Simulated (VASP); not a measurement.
Calculation: rev-vdW-DF2, VASP's PBE PAW potentials (set 64) (plane waves; VASP).

A VASP calculation is set up with these files.

POSCAR:
```
TlCl
1.0
  3.8925408738   0.0000000000   0.0000000000
  0.0000000000   3.8925408738   0.0000000000
  0.0000000000   0.0000000000   3.8925408738
Tl Cl
1 1
Cart
  0.0000000000   0.0000000000   0.0000000000
  1.9462704369   1.9462704369   1.9462704369
```

### INCAR
```
SYSTEM = TlCl
PREC = Accurate
ENCUT = 520
EDIFF = 1E-7
NELM = 100
ALGO = Normal
LREAL = .FALSE.
LASPH = .TRUE.
ISMEAR = 0
SIGMA = 0.05
GGA = MK
PARAM1 = 0.1234568
PARAM2 = 0.7114
ZAB_VDW = -1.8867
LUSE_VDW = .TRUE.
AGGAC = 0.0
LMAXMIX = 4
LWAVE = .FALSE.
LCHARG = .FALSE.
ISIF = 2
```

File KPOINTS:
```
Automatic mesh
0
Gamma
7 7 7
0 0 0
```

POTCAR, in this order: Tl_d Cl (PBE.64 set). Program: vasp_std.

What VASP printed:

File OSZICAR:
```
       N       E                     dE             d eps       ncg     rms          rms(c)
DAV:   1     0.100757465474E+03    0.10076E+03   -0.10182E+04   592   0.126E+03
DAV:   2     0.195466994516E+01   -0.98803E+02   -0.95988E+02   704   0.250E+02
DAV:   3    -0.225843324354E+01   -0.42131E+01   -0.42033E+01   614   0.468E+01
DAV:   4    -0.228877375010E+01   -0.30341E-01   -0.30338E-01   674   0.483E+00
DAV:   5    -0.228919911197E+01   -0.42536E-03   -0.42536E-03   686   0.548E-01    0.286E+00
DAV:   6    -0.189091155049E+01    0.39829E+00   -0.81818E-01   650   0.528E+00    0.184E+00
DAV:   7    -0.186295290475E+01    0.27959E-01   -0.15490E-01   590   0.206E+00    0.116E+00
DAV:   8    -0.186094578401E+01    0.20071E-02   -0.23775E-02   620   0.118E+00    0.199E-01
DAV:   9    -0.186049191320E+01    0.45387E-03   -0.22821E-03   680   0.267E-01    0.106E-01
DAV:  10    -0.186068240694E+01   -0.19049E-03   -0.46650E-04   608   0.134E-01    0.286E-02
DAV:  11    -0.186068159611E+01    0.81082E-06   -0.12390E-05   686   0.290E-02    0.894E-03
DAV:  12    -0.186068204010E+01   -0.44399E-06   -0.16952E-06   676   0.111E-02    0.232E-03
DAV:  13    -0.186068216975E+01   -0.12965E-06   -0.83372E-07   602   0.512E-03    0.116E-03
DAV:  14    -0.186068212169E+01    0.48061E-07   -0.99580E-08   340   0.193E-03
   1 F= -.18606821E+01 E0= -.18606821E+01  d E =-.397194E-13
```

### OUTCAR
```
------------------------ aborting loop because EDIFF is reached ----------------------------------------
  FORCE on cell =-STRESS in cart. coord.  units (eV):
  Direction    XX          YY          ZZ          XY          YZ          ZX
  --------------------------------------------------------------------------------------
  Total       -0.5179136     -0.5179136     -0.5179136      0.0000000      0.0000000     -0.0000000
  in kB      -14.0691649    -14.0691649    -14.0691649      0.0000000      0.0000000     -0.0000000
  external PRESSURE =     -14.0691649 kB  Pullay stress =       0.0000000 kB
  volume of cell :       58.98
      direct lattice vectors                 reciprocal lattice vectors
     3.892540874  0.000000000  0.000000000     0.256901606  0.000000000  0.000000000
     0.000000000  3.892540874  0.000000000     0.000000000  0.256901606  0.000000000
     0.000000000  0.000000000  3.892540874     0.000000000  0.000000000  0.256901606
  FREE ENERGIE OF THE ION-ELECTRON SYSTEM (eV)
  ---------------------------------------------------
  free  energy   TOTEN  =        -1.8606821217 eV

  energy  without entropy=       -1.8606821217  energy(sigma->0) =       -1.86068212
```
(Selected blocks of OUTCAR.)

OUTCAR:
```
 val. band max:        1.9305267647   @ k =   0.4286   0.0000   0.0000

 cond. band min:       4.4887792752   @ k =   0.4286   0.0000   0.0000


 Fermi energy:         2.1715810530

 k-point     1 :       0.0000    0.0000    0.0000
  band No.  band energies     occupation
      1     -11.3622      2.00000
      2      -7.7385      2.00000
      3      -7.7385      2.00000
      4      -7.5212      2.00000
      5      -7.5212      2.00000
      6      -7.5212      2.00000
      7      -2.4315      2.00000
      8       0.7852      2.00000
      9       0.7852      2.00000
     10       0.7852      2.00000
     11       9.6533      0.00000
     12       9.6533      0.00000
     13       9.6533      0.00000
     14      10.0397      0.00000

 k-point     2 :       0.1429    0.0000    0.0000
  band No.  band energies     occupation
      1     -11.3226      2.00000
      2      -7.7362      2.00000
      3      -7.7087      2.00000
      4      -7.5343      2.00000
      5      -7.5343      2.00000
      6      -7.5200      2.00000
      7      -2.5700      2.00000
      8       0.8554      2.00000
      9       0.8554      2.00000
     10       0.9131      2.00000
     11       7.9664      0.00000
     12       9.4518      0.00000
     13       9.4518      0.00000
     14      10.1678      0.00000

 k-point     3 :       0.2857    0.0000    0.0000
  band No.  band energies     occupation
      1     -11.2304      2.00000
      2      -7.7311      2.00000
      3      -7.6437      2.00000
      4      -7.5636      2.00000
      5      -7.5636      2.00000
      6      -7.5173      2.00000
      7      -2.8729      2.00000
      8       1.0202      2.00000
      9       1.0202      2.00000
     10       1.3246      2.00000
     11       5.9825      0.00000
     12       8.9920      0.00000
     13       8.9920      0.00000
     14      10.5271      0.00000

 k-point     4 :       0.4286    0.0000    0.0000
  band No.  band energies     occupation
...
```

Unless said otherwise, spin-orbit coupling is left out, though it shifts the bands of the heavy elements here.

The compound is TlCl in the CsCl type structure. This cell is one point of a volume scan, at 1.06 of the reference volume.
